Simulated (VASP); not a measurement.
# SnP3 in VASP: a series of runs

Runs on SnP3. Level: PBE. Tasks: molecular dynamics, single point.

Program: VASP 6.6.1. These are calculated values, not measurements. Logs are shortened: lines on timing, memory, paths and dates and some standing lists are left out, and cuts for length are marked.

**1. The cell of the first run**

It takes space group C2/m (No. 12, monoclinic). Conventional cell: a = 9.058 Å, b = 7.177 Å, c = 5.603 Å, α = 90.00°, β = 113.45°, γ = 90.00°. P (site symmetry m) has 3 P at 2.17 to 2.22 Å within 2.9 Å. Within 3.9 Å of P (site symmetry 1) lie 10 P at 2.17 to 3.82 Å and 4 Sn at 2.98 to 3.39 Å. Sn (site symmetry m) has 12 P at 2.98 to 3.87 Å and 4 Sn at 3.87 to 4.01 Å within 4.1 Å.

**2. Molecular dynamics, PBE**

File INCAR:

```
SYSTEM = SnP3
PREC     = Normal         ! precision mode
ENCUT    = 350            ! plane-wave cutoff, eV
EDIFF    = 1E-5           ! SCF threshold, eV
ISMEAR   = -1             ! smearing method
SIGMA    = 0.05           ! smearing width, eV
LREAL    = .False.        ! projectors in reciprocal space
LASPH    = .True.         ! aspherical terms in the spheres
NELM     = 120            ! most SCF steps
ALGO     = Normal         ! electronic algorithm
ISIF     = 2              ! what is computed and relaxed
LWAVE    = .False.        ! write WAVECAR
LCHARG   = .False.        ! write CHGCAR
GGA      = PE             ! functional
IBRION   = 0              ! ionic algorithm
NSW      = 40             ! ionic steps
POTIM    = 0.5            ! step
TEBEG    = 100.0        
TEEND    = 100.0        
ISYM     = 0            
NELMIN   = 4            
RANDOM_SEED= 139776 0 0   
MDALGO   = 1            
ANDERSEN_PROB= 0.0          
GGA_COMPAT= .False.      
MAXMIX   = 40
```

File KPOINTS:

```
regular mesh
0
Gamma
  3 3 3
  0 0 0
```

File POSCAR:

```
SnP3
1.0
    4.5292420000      3.5883370000      0.0000000000
    4.5292420000     -3.5883370000      0.0000000000
    2.2297420000      0.0000000000     -5.1403130000
P Sn
6 2
Direct
    0.0105000000      0.0105000000      0.6906000000
    0.9895000000      0.9895000000      0.3094000000
    0.3964000000      0.8844000000      0.6795000000
    0.1156000000      0.6036000000      0.3205000000
    0.6036000000      0.1156000000      0.3205000000
    0.8844000000      0.3964000000      0.6795000000
    0.3382000000      0.3382000000      0.8523000000
    0.6618000000      0.6618000000      0.1477000000
```

Potentials or basis: VASP PAW PBE potentials, release 64 (P, Sn_d).

On the command line:

```sh
> cat potpaw_PBE.64/P/POTCAR potpaw_PBE.64/Sn_d/POTCAR > POTCAR
> mpirun -np 1 vasp_std > vasp.out
```

OUTCAR:

```text
SYSTEM = SnP3
   PREC = Normal
   ENCUT = 350
   EDIFF = 1E-5
   ISMEAR = -1
   LREAL = .False.
   LASPH = .True.
   NELM = 120
   ISIF = 2
   GGA = PE
   IBRION = 0
   NSW = 40
   POTIM = 0.5
   TEBEG = 100.0
   ISYM = 0
   NELMIN = 4

 ion  position               nearest neighbor table
   1  0.011  0.011  0.691-   3 2.17   6 2.17   2 2.22   8 3.18
   2  0.989  0.989  0.309-   4 2.17   5 2.17   1 2.22   7 3.18
   3  0.396  0.884  0.679-   1 2.17   5 2.19   7 2.98   7 3.06   8 3.22
   4  0.116  0.604  0.321-   2 2.17   6 2.19   8 2.98   8 3.06   7 3.22
   5  0.604  0.116  0.321-   2 2.17   3 2.19   8 2.98   8 3.06   7 3.22
   6  0.884  0.396  0.679-   1 2.17   4 2.19   7 2.98   7 3.06   8 3.22
   7  0.338  0.338  0.852-   3 2.98   6 2.98   6 3.06   3 3.06   2 3.18   5 3.22   4 3.22
   8  0.662  0.662  0.148-   4 2.98   5 2.98   5 3.06   4 3.06   1 3.18   3 3.22   6 3.22

IMPORTANT INFORMATION: All symmetrisations will be switched off!
NOSYMM: (Re-)initialisation of all symmetry stuff for point group C_1.

----------------------------------------------------------------------------------------

                                     Primitive cell

  volume of cell :     167.0853

  direct lattice vectors                    reciprocal lattice vectors
     4.529242000  3.588337000  0.000000000     0.110393748  0.139340313  0.047886107
     4.529242000 -3.588337000  0.000000000     0.110393748 -0.139340313  0.047886107
     2.229742000  0.000000000 -5.140313000     0.000000000  0.000000000 -0.194540683

  length of vectors
     5.778425003  5.778425003  5.603085500     0.184107527  0.184107527  0.194540683

  position of ions in fractional coordinates (direct lattice)
     0.010500000  0.010500000  0.690600000
     0.989500000  0.989500000  0.309400000
     0.396400000  0.884400000  0.679500000
     0.115600000  0.603600000  0.320500000
     0.603600000  0.115600000  0.320500000
     0.884400000  0.396400000  0.679500000
     0.338200000  0.338200000  0.852300000
     0.661800000  0.661800000  0.147700000

  ion indices of the primitive-cell ions
   primitive index   ion index
                 1           1
                 2           2
                 3           3
                 4           4
                 5           5
                 6           6
                 7           7
                 8           8

----------------------------------------------------------------------------------------

 KPOINTS: regular mesh

Automatic generation of k-mesh.
 Grid dimensions read from file:
 generate k-points for:    3    3    3

 Generating k-lattice:

  Cartesian coordinates                     Fractional coordinates (reciprocal lattice)
     0.036797916  0.046446771  0.015962036     0.333333333 -0.000000000  0.000000000
     0.036797916 -0.046446771  0.015962036    -0.000000000  0.333333333  0.000000000
     0.000000000  0.000000000 -0.064846894     0.000000000  0.000000000  0.333333333

  Length of vectors
     0.061369176  0.061369176  0.064846894

  Shift w.r.t. Gamma in fractional coordinates (k-lattice)
     0.000000000  0.000000000  0.000000000

 Subroutine IBZKPT returns following result:
 ===========================================

 Found     14 irreducible k-points:

 Following reciprocal coordinates:
            Coordinates               Weight
  0.000000  0.000000  0.000000      1.000000
  0.333333 -0.000000  0.000000      2.000000
  0.000000 -0.333333  0.000000      2.000000
  0.333333  0.333333  0.000000      2.000000
 -0.333333  0.333333  0.000000      2.000000
  0.000000  0.000000  0.333333      2.000000
  0.333333 -0.000000  0.333333      2.000000
  0.000000 -0.333333 -0.333333      2.000000
 -0.333333  0.000000  0.333333      2.000000
 -0.000000  0.333333 -0.333333      2.000000
  0.333333  0.333333  0.333333      2.000000
 -0.333333  0.333333  0.333333      2.000000
 -0.333333  0.333333 -0.333333      2.000000
 -0.333333 -0.333333  0.333333      2.000000
   k-points           NKPTS =     14   k-points in BZ     NKDIM =     14   number of bands    NBANDS=     34
   number of dos      NEDOS =    301   number of ions     NIONS =      8
   total plane-waves  NPLWV =  21952
   dimension x,y,z NGX =    28 NGY =   28 NGZ =   28
   dimension x,y,z NGXF=    56 NGYF=   56 NGZF=   56
   ions per type =               6   2
   NGX,Y,Z   is equivalent  to a cutoff of   8.06,  8.06,  8.31 a.u.
   NGXF,Y,Z  is equivalent  to a cutoff of  16.11, 16.11, 16.62 a.u.
 SYSTEM =  SnP3
   PREC   = normal    normal or accurate (medium, high low for compatibility)
   ISTART =      0    job   : 0-new  1-cont  2-samecut
   ICHARG =      2    charge: 1-file 2-atom 10-const
   ISPIN  =      1    spin polarized calculation?
   LNONCOLLINEAR =      F non collinear calculations
   LSORBIT =      F    spin-orbit coupling
   LASPH  =      T    aspherical Exc in radial PAW
   ENCUT  =  350.0 eV  25.72 Ry    5.07 a.u.   8.81  8.81  8.55*2*pi/ulx,y,z
   NELM   =    120;   NELMIN=  4; NELMDL= -5     # of ELM steps
   EDIFF  = 0.1E-04   stopping-criterion for ELM
   LREAL  =      F    real-space projection
   EDIFFG = 0.1E-03   stopping-criterion for IOM
   NSW    =     40    number of steps for IOM
   IBRION =      0    ionic relax: 0-MD 1-quasi-New 2-CG
   NFREE  =      0    steps in history (QN), initial steepest desc. (CG)
   ISIF   =      2    stress and relaxation
   ISYM   =      0    0-nonsym 1-usesym 2-fastsym
   POTIM  = 0.5000    time-step for ionic-motion
   TEBEG  =  100.0;   TEEND  = 100.0 temperature during run
   PSTRESS=    0.0 pullay stress
   NELECT =      58.0000    total number of electrons
   NUPDOWN=      -1.0000    fix difference up-down
   EMIN   =  10.00;   EMAX   =-10.00  energy-range for DOS
   EFERMI =   0.00;   METHOD = LEGACY
   ISMEAR =    -1;   SIGMA  =   0.05  broadening in eV -4-tet -1-fermi 0-gaus
   EFERMI_NEDOS =   21; number of points for ismear=-14 and -15
   IALGO  =     38    algorithm
   IMIX   =      4    mixing-type and parameters
     AMIX     =   0.40;   BMIX     =  1.00
     AMIX_MAG =   1.60;   BMIX_MAG =  1.00
  volume/ion in A,a.u.               =      20.89       140.94
  Fermi-wavevector in a.u.,A,eV,Ry     =   1.150548  2.174220 18.010856  1.323761
  Thomas-Fermi vector in A             =   2.287211
   LORBIT       =      0    0 simple, 1 ext, 2 COOP (PROOUT), +10 PAW based schemes
   GGA     = PE    functional components
   LHFCALC =     F    Hartree Fock is set to
   AEXX    =    0.0000 exact exchange contribution
   IVDW    =     0    specifies the selected vdW correction
   LEPSILON=     F    determine dielectric tensor
   LRPA    =     F    only Hartree local field effects (RPA)
 molecular dynamics for ions
 non-spin polarized calculation
  energy-cutoff  :      350.00
  volume of cell :      167.09
 maximum number of plane-waves:      2494
   NGX = 17   NGY = 17   NGZ = 17

--------------------------------------- Ionic step        1  -------------------------------------------

 number of electron      58.0000104 magnetization

 Free energy of the ion-electron system (eV)
  ---------------------------------------------------
  ext. energy  EPLUGINS =         0.00000000
  ---------------------------------------------------
  free energy    TOTEN  =       -39.14203922 eV

  energy without entropy =      -39.13591019  energy(sigma->0) =      -39.13897470

------------------------ aborting loop because EDIFF is reached ----------------------------------------

  FORCE on cell =-STRESS in cart. coord.  units (eV):
  Direction    XX          YY          ZZ          XY          YZ          ZX
  --------------------------------------------------------------------------------------
  -------------------------------------------------------------------------------------
  Total       -0.5456167      1.9297559      2.6003431     -0.0000552     -0.0000901     -0.2680421
  in kB       -5.2319062     18.5043844     24.9346297     -0.0005292     -0.0008637     -2.5702494
  external PRESSURE =      12.7357026 kB  Pullay stress =       0.0000000 kB
[... 133 lines left out ...]
  ENERGY OF THE ELECTRON-ION-THERMOSTAT SYSTEM (eV)
  ---------------------------------------------------
% ion-electron   TOTEN  =       -39.140287  see above
  kinetic energy EKIN   =         0.088213
  kin. lattice  EKIN_LAT=         0.000000  (temperature   97.49 K)
  nose potential ES     =         0.000000
  nose kinetic   EPS    =         0.000000
  ---------------------------------------------------
  total energy   ETOTAL =       -39.052074 eV

[... ionic steps 4 to 37 ...]

--------------------------------------- Ionic step       38  -------------------------------------------

 number of electron      58.0000093 magnetization

------------------------ aborting loop because EDIFF is reached ----------------------------------------

  FORCE on cell =-STRESS in cart. coord.  units (eV):
  Direction    XX          YY          ZZ          XY          YZ          ZX
  --------------------------------------------------------------------------------------
  -------------------------------------------------------------------------------------
  Total       -1.0416133      0.9949487      1.7605935     -0.2221193      0.2760066      0.0104509
  in kB       -9.9880062      9.5405399     16.8822906     -2.1298965      2.6466213      0.1002131
  external PRESSURE =       5.4782748 kB  Pullay stress =       0.0000000 kB
[... 81 lines left out ...]
  ENERGY OF THE ELECTRON-ION-THERMOSTAT SYSTEM (eV)
  ---------------------------------------------------
% ion-electron   TOTEN  =       -39.169692  see above
  kinetic energy EKIN   =         0.117648
  kin. lattice  EKIN_LAT=         0.000000  (temperature  130.02 K)
  nose potential ES     =         0.000000
  nose kinetic   EPS    =         0.000000
  ---------------------------------------------------
  total energy   ETOTAL =       -39.052044 eV

--------------------------------------- Ionic step       40  -------------------------------------------

 number of electron      58.0000090 magnetization

 Free energy of the ion-electron system (eV)
  ---------------------------------------------------
  ext. energy  EPLUGINS =         0.00000000
  ---------------------------------------------------
  free energy    TOTEN  =       -39.17107772 eV

  energy without entropy =      -39.16318744  energy(sigma->0) =      -39.16713258

 E-fermi :   7.0623     XC(G=0): -10.0860

 val. band max:        6.9309570432   @ k =  -0.3333  -0.3333   0.3333
 cond. band min:       7.1529901849   @ k =  -0.3333   0.3333   0.0000
 fundamental gap:      0.2220331416
 Fermi energy:         7.0622505756

 k-point     1 :       0.0000    0.0000    0.0000
  band No.  band energies     occupation
      1     -14.7256      2.00000
      2     -14.7167      2.00000
      3     -14.7112      2.00000
      4     -14.6845      2.00000
      5     -14.6715      2.00000
      6     -14.6645      2.00000
[... 548 lines left out ...]
  ENERGY OF THE ELECTRON-ION-THERMOSTAT SYSTEM (eV)
  ---------------------------------------------------
% ion-electron   TOTEN  =       -39.171078  see above
  kinetic energy EKIN   =         0.119036
  kin. lattice  EKIN_LAT=         0.000000  (temperature  131.56 K)
  nose potential ES     =         0.000000
  nose kinetic   EPS    =         0.000000
  ---------------------------------------------------
  total energy   ETOTAL =       -39.052041 eV
```

It took 11 min on 1 thread of Intel Xeon 8259CL, shared host; peak memory 0.22 GiB.

Step by step:
```csv
step,potential energy change (eV),largest force (eV/Å),pressure (GPa),volume (Å³),temperature (K)
1,0.0000,0.6378,1.27,167.09,99
2,0.0009,0.6403,1.24,167.09,98
3,0.0018,0.6440,1.25,167.09,97
4,0.0025,0.6456,1.26,167.09,97
5,0.0031,0.6474,1.26,167.09,96
6,0.0036,0.6484,1.26,167.09,95
7,0.0040,0.6485,1.26,167.09,95
8,0.0043,0.6475,1.26,167.09,95
9,0.0044,0.6469,1.26,167.09,95
10,0.0045,0.6449,1.26,167.09,94
11,0.0044,0.6424,1.25,167.09,95
12,0.0042,0.6388,1.25,167.09,95
13,0.0040,0.6459,1.24,167.09,95
14,0.0036,0.6580,1.23,167.09,95
15,0.0031,0.6691,1.22,167.09,96
16,0.0025,0.6795,1.20,167.09,97
17,0.0018,0.6892,1.19,167.09,97
18,0.0010,0.6986,1.17,167.09,98
19,0.0001,0.7072,1.15,167.09,99
20,-0.0009,0.7151,1.14,167.09,100
21,-0.0019,0.7219,1.12,167.09,102
22,-0.0031,0.7279,1.11,167.09,103
23,-0.0043,0.7338,1.09,167.09,104
24,-0.0055,0.7392,1.07,167.09,106
25,-0.0069,0.7427,1.08,167.09,107
26,-0.0082,0.7470,1.00,167.09,109
27,-0.0096,0.7513,0.96,167.09,110
28,-0.0111,0.7528,0.92,167.09,112
29,-0.0126,0.7540,0.88,167.09,113
30,-0.0141,0.7552,0.85,167.09,115
31,-0.0156,0.7560,0.81,167.09,117
32,-0.0171,0.7553,0.78,167.09,118
33,-0.0187,0.7547,0.74,167.09,120
34,-0.0202,0.7529,0.71,167.09,122
35,-0.0218,0.7508,0.67,167.09,124
36,-0.0233,0.7479,0.63,167.09,125
37,-0.0248,0.7445,0.59,167.09,127
38,-0.0262,0.7405,0.55,167.09,128
39,-0.0277,0.7360,0.51,167.09,130
40,-0.0290,0.7310,0.47,167.09,132
```

Caveat: the k points lie up to 0.41 Å⁻¹ apart; spin-orbit coupling is left out, which moves the levels of the heavy elements.

[end of part 1 of 2]
